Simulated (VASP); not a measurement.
# ZrS2 in VASP: single point with HSE06

Aim: the single point of ZrS2 with HSE06.

Everything below comes from runs of VASP 6.6.1. Logs are shortened: lines on timing, memory, paths and dates and some standing lists are left out, and cuts for length are marked.

### 1 The cell of the first run

The cell holds a slab with vacuum, 3 atoms: a = 3.653 Å, b = 3.653 Å, c = 29.000 Å, α = 90.00°, β = 90.00°, γ = 120.00°.

### 2 Single point, HSE06

Input file POSCAR:

```
ZrS2
1.0
    3.6526883008      0.0000000000      0.0000000000
   -1.8263441504      3.1633208606      0.0000000000
    0.0000000000      0.0000000000     29.0000000000
Zr S
1 2
Direct
    0.0000000000      0.0000000000      0.5000000000
    0.3333333333      0.6666666667      0.5502072470
    0.6666666667      0.3333333333      0.4497927530
```

Input file INCAR.step1:

```
SYSTEM = ZrS2
ALGO = Normal
DIPOL = 0.5 0.5 0.500
EDIFF = 1E-5
ENCUT = 520
GGA = PE
IDIPOL = 3
ISIF = 2
ISMEAR = 0
LASPH = .True.
LDIPOL = .True.
LREAL = .False.
LUSENCCL = .False.
LWAVE = .True.
NBANDS = 19
NELM = 60
PREC = Accurate
SIGMA = 0.01
```

Input file INCAR.step2:

```
SYSTEM = ZrS2
ALGO = Normal
DIPOL = 0.5 0.5 0.500
EDIFF = 1E-6
ENCUT = 520
GGA = PE
HFSCREEN = 0.2079
IDIPOL = 3
ISIF = 2
ISMEAR = 0
ISTART = 1
LASPH = .True.
LCHARG = .True.
LDIPOL = .True.
LELF = .True.
LHFCALC = .True.
LREAL = .False.
LUSENCCL = .False.
LVACPOTAV = .True.
LVHAR = .True.
LWAVE = .False.
NBANDS = 19
NELM = 60
PREC = Accurate
PRECFOCK = Normal
SIGMA = 0.01
```

Input file KPOINTS:

```
k-points
0
Gamma
  6 6 1
  0 0 0
```

Potentials or basis: VASP PAW PBE potentials, release 64 (Zr_sv, S).

Run with:

```bash
$ cat potpaw_PBE.64/Zr_sv/POTCAR potpaw_PBE.64/S/POTCAR > POTCAR
$ cp INCAR.step1 INCAR
$ mpirun -np 1 vasp_std > vasp.out
$ cp INCAR.step2 INCAR
$ mpirun -np 1 vasp_std > vasp.out
```

OUTCAR:

```text
SYSTEM = ZrS2
   EDIFF = 1E-6
   ENCUT = 520
   GGA = PE
   HFSCREEN = 0.2079
   ISIF = 2
   ISMEAR = 0
   ISTART = 1
   LASPH = .True.
   LHFCALC = .True.
   LREAL = .False.
   NELM = 60
   PREC = Accurate
   PRECFOCK = Normal

 ion  position               nearest neighbor table
   1  0.000  0.000  0.500-   2 2.56   3 2.56   3 2.56   2 2.56   3 2.56   2 2.56
   2  0.333  0.667  0.550-   1 2.56   1 2.56   1 2.56
   3  0.667  0.333  0.450-   1 2.56   1 2.56   1 2.56

  LATTYP: Found a hexagonal cell.
 ALAT       =     3.6526883008
 C/A-ratio  =     7.9393579774

  Lattice vectors:

 A1 = (   3.6526883008,   0.0000000000,   0.0000000000)
 A2 = (  -1.8263441504,   3.1633208606,   0.0000000000)
 A3 = (   0.0000000000,   0.0000000000,  29.0000000000)

Analysis of symmetry for initial positions (statically):
=====================================================================
 Subroutine PRICEL returns:
 Original cell was already a primitive cell.

 Routine SETGRP: Setting up the symmetry group for a
 hexagonal supercell.

 Subroutine GETGRP returns: Found 12 space group operations
 (whereof 12 operations were pure point group operations)
 out of a pool of 24 trial point group operations.

The static configuration has the point symmetry D_3d.

Analysis of symmetry for dynamics (positions and initial velocities):
=====================================================================
 Subroutine PRICEL returns:
 Original cell was already a primitive cell.

 Routine SETGRP: Setting up the symmetry group for a
 hexagonal supercell.

 Subroutine GETGRP returns: Found 12 space group operations
 (whereof 12 operations were pure point group operations)
 out of a pool of 24 trial point group operations.

The dynamic configuration has the point symmetry D_3d.

 Subroutine INISYM returns: Found 12 space group operations
 (whereof 12 operations are pure point group operations),
 and found     1 'primitive' translations

----------------------------------------------------------------------------------------

                                     Primitive cell

  volume of cell :     335.0841

  direct lattice vectors                    reciprocal lattice vectors
     3.652688301  0.000000000  0.000000000     0.273770965  0.158061740 -0.000000000
    -1.826344150  3.163320861  0.000000000     0.000000000  0.316123480  0.000000000
     0.000000000  0.000000000 29.000000000     0.000000000 -0.000000000  0.034482759

  length of vectors
     3.652688301  3.652688301 29.000000000     0.316123480  0.316123480  0.034482759

  position of ions in fractional coordinates (direct lattice)
     0.000000000  0.000000000  0.500000000
     0.333333333  0.666666667  0.550207247
     0.666666667  0.333333333  0.449792753

  ion indices of the primitive-cell ions
   primitive index   ion index
                 1           1
                 2           2
                 3           3

----------------------------------------------------------------------------------------

 KPOINTS: k-points

Automatic generation of k-mesh.
 Grid dimensions read from file:
 generate k-points for:    6    6    1

 Generating k-lattice:

  Cartesian coordinates                     Fractional coordinates (reciprocal lattice)
     0.045628494  0.026343623 -0.000000000     0.166666667  0.000000000  0.000000000
     0.000000000  0.052687247  0.000000000     0.000000000  0.166666667  0.000000000
     0.000000000 -0.000000000  0.034482759     0.000000000  0.000000000  1.000000000

  Length of vectors
     0.052687247  0.052687247  0.034482759

  Shift w.r.t. Gamma in fractional coordinates (k-lattice)
     0.000000000  0.000000000  0.000000000

 Subroutine IBZKPT returns following result:
 ===========================================

 Found      7 irreducible k-points:

 Following reciprocal coordinates:
            Coordinates               Weight
  0.000000  0.000000  0.000000      1.000000
  0.166667  0.000000  0.000000      6.000000
  0.333333  0.000000  0.000000      6.000000
  0.500000  0.000000  0.000000      3.000000
  0.166667  0.166667  0.000000      6.000000
  0.333333  0.166667  0.000000     12.000000
  0.333333  0.333333  0.000000      2.000000
   k-points           NKPTS =      7   k-points in BZ     NKDIM =     36   number of bands    NBANDS=     19
   number of dos      NEDOS =    301   number of ions     NIONS =      3
   total plane-waves  NPLWV = 169344
   dimension x,y,z NGX =    28 NGY =   28 NGZ =  216
   dimension x,y,z NGXF=    56 NGYF=   56 NGZF=  432
   ions per type =               1   2
   NGX,Y,Z   is equivalent  to a cutoff of  12.74, 12.74, 12.38 a.u.
   NGXF,Y,Z  is equivalent  to a cutoff of  25.49, 25.49, 24.76 a.u.
 SYSTEM =  ZrS2
   PREC   = accura    normal or accurate (medium, high low for compatibility)
   ISTART =      1    job   : 0-new  1-cont  2-samecut
   ICHARG =      0    charge: 1-file 2-atom 10-const
   ISPIN  =      1    spin polarized calculation?
   LNONCOLLINEAR =      F non collinear calculations
   LSORBIT =      F    spin-orbit coupling
   LASPH  =      T    aspherical Exc in radial PAW
   ENCUT  =  520.0 eV  38.22 Ry    6.18 a.u.   6.79  6.79 53.92*2*pi/ulx,y,z
   NELM   =     60;   NELMIN=  2; NELMDL=  0     # of ELM steps
   EDIFF  = 0.1E-05   stopping-criterion for ELM
   LREAL  =      F    real-space projection
   EDIFFG = 0.1E-04   stopping-criterion for IOM
   NSW    =      0    number of steps for IOM
   IBRION =     -1    ionic relax: 0-MD 1-quasi-New 2-CG
   NFREE  =      0    steps in history (QN), initial steepest desc. (CG)
   ISIF   =      2    stress and relaxation
   ISYM   =      3    0-nonsym 1-usesym 2-fastsym
   POTIM  = 0.5000    time-step for ionic-motion
   TEBEG  =    0.0;   TEEND  =   0.0 temperature during run
   PSTRESS=    0.0 pullay stress
   NELECT =      24.0000    total number of electrons
   NUPDOWN=      -1.0000    fix difference up-down
   EMIN   =  10.00;   EMAX   =-10.00  energy-range for DOS
   EFERMI =   0.00;   METHOD = LEGACY
   ISMEAR =     0;   SIGMA  =   0.01  broadening in eV -4-tet -1-fermi 0-gaus
   EFERMI_NEDOS =   21; number of points for ismear=-14 and -15
   IALGO  =     38    algorithm
   IMIX   =      1    mixing-type and parameters
     AMIX     =   0.40;   BMIX     =  1.00
     AMIX_MAG =   1.60;   BMIX_MAG =  1.00
  volume/ion in A,a.u.               =     111.69       753.75
  Fermi-wavevector in a.u.,A,eV,Ry     =   0.679872  1.284772  6.288970  0.462226
  Thomas-Fermi vector in A             =   1.758197
   LORBIT       =      0    0 simple, 1 ext, 2 COOP (PROOUT), +10 PAW based schemes
   GGA     = PE    functional components
   LHFCALC =     T    Hartree Fock is set to
   PRECFOCK=normal    Normal, Fast or Accurate (Low or Medium for compatibility)
   ENCUT4O =  -1.0   cutoff for four orbital integrals eV
   NKREDX  =     1    reduce k-point grid by
   NKREDY  =     1    reduce k-point grid by
   NKREDZ  =     1    reduce k-point grid by
   AEXX    =    0.2500 exact exchange contribution
   HFSCREEN=    0.2079 screening length (either q_TF or 0.3 A-1)
   HFSCREENC=   0.2079 screening length for correlation (either q_TF or 0.3 A-1)
   ENCUTFOCK=  -1.0 apply spherical cutoff to Coloumb kernel
   IVDW    =     0    specifies the selected vdW correction
   LEPSILON=     F    determine dielectric tensor
   LRPA    =     F    only Hartree local field effects (RPA)
 non-spin polarized calculation
 Gauss-broadening in eV      SIGMA  =   0.01
  energy-cutoff  :      520.00
  volume of cell :      335.08
 maximum number of plane-waves:      9057
 NGX is ok and might be reduce to    28
  NGX = 24; NGY = 24; NGZ =168

 number of electron      24.0000001 magnetization

 dipolmoment           0.000000      0.000000     -0.000000 electrons x Angstroem

 Free energy of the ion-electron system (eV)
  ---------------------------------------------------
  ext. energy  EPLUGINS =         0.00000000
  ---------------------------------------------------
  free energy    TOTEN  =       -25.43708946 eV

  energy without entropy =      -25.43708946  energy(sigma->0) =      -25.43708946

 E-fermi :  -4.7066     XC(G=0):  -1.8756

 val. band max:       -4.7707284235   @ k =   0.0000   0.0000   0.0000
 cond. band min:      -2.8538906848   @ k =   0.5000   0.0000   0.0000
 fundamental gap:      1.9168377387
 Fermi energy:        -4.7065609689

 k-point     1 :       0.0000    0.0000    0.0000
  band No.  band energies     occupation
      1     -57.0386      2.00000
      2     -33.7143      2.00000
      3     -33.5280      2.00000
      4     -33.5280      2.00000
      5     -18.5494      2.00000
      6     -17.2533      2.00000
      7      -8.9444      2.00000
      8      -7.6835      2.00000
      9      -7.6835      2.00000
     10      -5.7065      2.00000
     11      -4.7707      2.00000
     12      -4.7707      2.00000
     13      -2.1843      0.00000
     14      -2.1843      0.00000
     15      -1.1869      0.00000
     16       1.4972      0.00000
     17       1.4972      0.00000
     18       1.6532      0.00000
     19       2.0346      0.00000

 k-point     2 :       0.1667    0.0000    0.0000
  band No.  band energies     occupation
      1     -57.0328      2.00000
      2     -33.6969      2.00000
      3     -33.6102      2.00000
      4     -33.5458      2.00000
      5     -18.2445      2.00000
      6     -17.2952      2.00000
      7      -8.5799      2.00000
      8      -8.1566      2.00000
      9      -7.5280      2.00000
     10      -6.2756      2.00000
     11      -5.3642      2.00000
     12      -5.2678      2.00000
     13      -2.2101      0.00000
     14      -1.3949      0.00000
     15      -0.8055      0.00000
     16       0.6645      0.00000
     17       1.3607      0.00000
     18       2.3063      0.00000
     19       2.5492      0.00000

 k-point     3 :       0.3333    0.0000    0.0000
  band No.  band energies     occupation
      1     -57.0213      2.00000
      2     -33.7713      2.00000
      3     -33.6610      2.00000
      4     -33.5809      2.00000
      5     -17.6794      2.00000
      6     -17.2708      2.00000
      7      -8.7953      2.00000
      8      -8.1426      2.00000
      9      -7.4141      2.00000
     10      -7.3985      2.00000
     11      -5.8390      2.00000
     12      -5.6777      2.00000
     13      -2.6468      0.00000
     14      -0.5319      0.00000
     15      -0.2041      0.00000
     16       1.4404      0.00000
     17       1.6315      0.00000
     18       3.0691      0.00000
     19       3.7037      0.00000

 k-point     4 :       0.5000    0.0000    0.0000
  band No.  band energies     occupation
      1     -57.0155      2.00000
      2     -33.8494      2.00000
      3     -33.6434      2.00000
      4     -33.5983      2.00000
      5     -17.6050      2.00000
      6     -16.9989      2.00000
      7      -9.5050      2.00000
      8      -7.8982      2.00000
      9      -7.4603      2.00000
     10      -7.2701      2.00000
     11      -6.1034      2.00000
     12      -5.8433      2.00000
     13      -2.8539      0.00000
     14      -0.2323      0.00000
     15       0.1206      0.00000
     16       1.9547      0.00000
     17       2.5125      0.00000
     18       2.8063      0.00000
     19       3.4814      0.00000

 k-point     5 :       0.1667    0.1667    0.0000
  band No.  band energies     occupation
      1     -57.0242      2.00000
      2     -33.7155      2.00000
      3     -33.6710      2.00000
      4     -33.5878      2.00000
      5     -17.7631      2.00000
      6     -17.3473      2.00000
      7      -8.3808      2.00000
      8      -8.1616      2.00000
      9      -7.7412      2.00000
     10      -6.9314      2.00000
     11      -6.4267      2.00000
     12      -5.3527      2.00000
     13      -1.7216      0.00000
     14      -1.5106      0.00000
     15      -0.1043      0.00000
     16       0.7637      0.00000
     17       1.3151      0.00000
     18       3.1903      0.00000
     19       3.4002      0.00000

 k-point     6 :       0.3333    0.1667    0.0000
  band No.  band energies     occupation
      1     -57.0155      2.00000
      2     -33.8076      2.00000
      3     -33.6469      2.00000
      4     -33.6387      2.00000
      5     -17.4635      2.00000
      6     -17.1568      2.00000
      7      -9.0026      2.00000
      8      -8.2466      2.00000
      9      -7.3751      2.00000
     10      -7.0599      2.00000
     11      -6.7885      2.00000
     12      -6.0488      2.00000
     13      -2.0072      0.00000
     14      -0.6646      0.00000
     15      -0.0879      0.00000
     16       1.2032      0.00000
     17       2.4458      0.00000
     18       3.7196      0.00000
     19       4.2802      0.00000

 k-point     7 :       0.3333    0.3333    0.0000
  band No.  band energies     occupation
      1     -57.0126      2.00000
      2     -33.7491      2.00000
      3     -33.7491      2.00000
      4     -33.6357      2.00000
      5     -17.2272      2.00000
      6     -17.2272      2.00000
      7      -8.3795      2.00000
      8      -8.3795      2.00000
      9      -8.2388      2.00000
     10      -6.8231      2.00000
     11      -6.8231      2.00000
     12      -6.5786      2.00000
     13      -1.3483      0.00000
     14      -0.5509      0.00000
     15      -0.5509      0.00000
     16       1.6037      0.00000
     17       1.6037      0.00000
     18       4.9489      0.00000
     19       5.3233      0.00000

------------------------ aborting loop because EDIFF is reached ----------------------------------------

  FORCE on cell =-STRESS in cart. coord.  units (eV):
  Direction    XX          YY          ZZ          XY          YZ          ZX
  --------------------------------------------------------------------------------------
  -------------------------------------------------------------------------------------
  Total        0.2485232      0.2485232     -0.4680643     -0.0000000     -0.0000000      0.0000000
  in kB        1.1882934      1.1882934     -2.2380111     -0.0000000     -0.0000000      0.0000000
  external PRESSURE =       0.0461919 kB  Pullay stress =       0.0000000 kB

 VOLUME and BASIS-vectors are now :
 -----------------------------------------------------------------------------
  energy-cutoff  :      520.00
  volume of cell :      335.08
      direct lattice vectors                 reciprocal lattice vectors
     3.652688301  0.000000000  0.000000000     0.273770965  0.158061740 -0.000000000
    -1.826344150  3.163320861  0.000000000     0.000000000  0.316123480  0.000000000
     0.000000000  0.000000000 29.000000000     0.000000000 -0.000000000  0.034482759

 POSITION                                       TOTAL-FORCE (eV/Angst)
 -----------------------------------------------------------------------------------
      0.00000      0.00000     14.50000         0.000000      0.000000      0.000000
     -0.00000      2.10888     15.95601        -0.000000     -0.000000     -0.143207
      1.82634      1.05444     13.04399         0.000000      0.000000      0.143207
 -----------------------------------------------------------------------------------
    total drift:                               -0.000000      0.000000     -0.000001

  FREE ENERGIE OF THE ION-ELECTRON SYSTEM (eV)
  ---------------------------------------------------
  free  energy   TOTEN  =       -25.4370894633 eV

  energy  without entropy=      -25.4370894633  energy(sigma->0) =      -25.43708946

 vacuum level on the upper side and lower side of the slab         2.231         2.231
```

Wall time 12 min (1 × NVIDIA H100 80GB with 1 thread of AMD EPYC 7R13 (Zen 3), shared host); peak memory 1.4 GiB.

Results:

* Free energy: -25.4371 eV
* Largest force: 0.143 eV/Å
* Band gap on the k mesh: 1.92 eV (least direct gap 2.59 eV)

Forces in eV/Å, atoms in the order of the input:
```
Zr   0.000  0.000  0.000
S    0.000  0.000 -0.143
S    0.000  0.000  0.143
```

Caveat: the PAW data sets were made with another functional, which shifts forces and pressure a little.
